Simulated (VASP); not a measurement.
Calculation: PBE GGA, VASP's PBE PAW potentials (set 64) (plane waves; VASP).

VASP ran on this input.

**INCAR**
```
! general
SYSTEM  = TiCo
PREC    = Accurate
ENCUT   = 400
LREAL   = .FALSE.
LASPH   = .TRUE.
NELECT  = 20.9

! electronic loop
EDIFF   = 1E-6
NELM    = 100
ALGO    = Normal
LMAXMIX = 4

! smearing
ISMEAR  = 0
SIGMA   = 0.05

! functional
GGA     = PE

! ions
ISIF    = 2

! output
LWAVE   = .FALSE.
LCHARG  = .FALSE.
```

File KPOINTS:
```
Automatic mesh
0
Gamma
11 11 11
0 0 0
```

POSCAR:
```
TiCo
1
    3.0498000000     0.0000000000     0.0000000000
    0.0000000000     3.0498000000     0.0000000000
    0.0000000000     0.0000000000     3.0498000000
Ti Co
1 1
Direct
  0.0000000000   0.0000000000   0.0000000000
  0.5000000000   0.5000000000   0.5000000000
```

POTCAR, in this order: Ti_sv Co (PBE.64 set). Program: vasp_std.

The cell is charged (+0.1 e), with a uniform compensating background. Its energy and pressure depend on the zero of the average potential, so they are not those of neutral TiCo.

Problem. Predict the energy per atom (σ→0), pressure, band gap (on the k-mesh).

Solution. 
| Property | Result |
|---|---|
| energy per atom (σ→0) | -8.224 eV/atom |
| band gap (on the k-mesh) | none (metal, semimetal or under 0.01 eV) |
| pressure | -19.60 GPa |

### OSZICAR
```
...
DAV:   9    -0.164637384236E+02   -0.30247E-01   -0.35979E-01  2014   0.546E+00    0.180E+00
DAV:  10    -0.164560169095E+02    0.77215E-02   -0.89590E-02  2130   0.366E+00    0.606E-01
DAV:  11    -0.164517906035E+02    0.42263E-02   -0.14061E-02  2032   0.134E+00    0.338E-01
DAV:  12    -0.164510611484E+02    0.72946E-03   -0.24698E-03  2332   0.410E-01    0.115E-01
DAV:  13    -0.164508782776E+02    0.18287E-03   -0.53324E-04  2120   0.196E-01    0.428E-02
DAV:  14    -0.164508653384E+02    0.12939E-04   -0.11725E-04  2400   0.837E-02    0.130E-02
DAV:  15    -0.164508654700E+02   -0.13158E-06   -0.73779E-06  1644   0.380E-02
   1 F= -.16450865E+02 E0= -.16448860E+02  d E =-.401084E-02
```

The compound is TiCo in the CsCl type structure. The cell was not relaxed at this level. The run is one of a series of settings (ISMEAR = 0, NELECT = 20.9, SIGMA = 0.05 against the base run), some of them coarse on purpose. The run is not spin-polarised, so no magnetic state was tried. The electron count is fractional (20.9), and bands cross the Fermi level, so the run gives a metal.
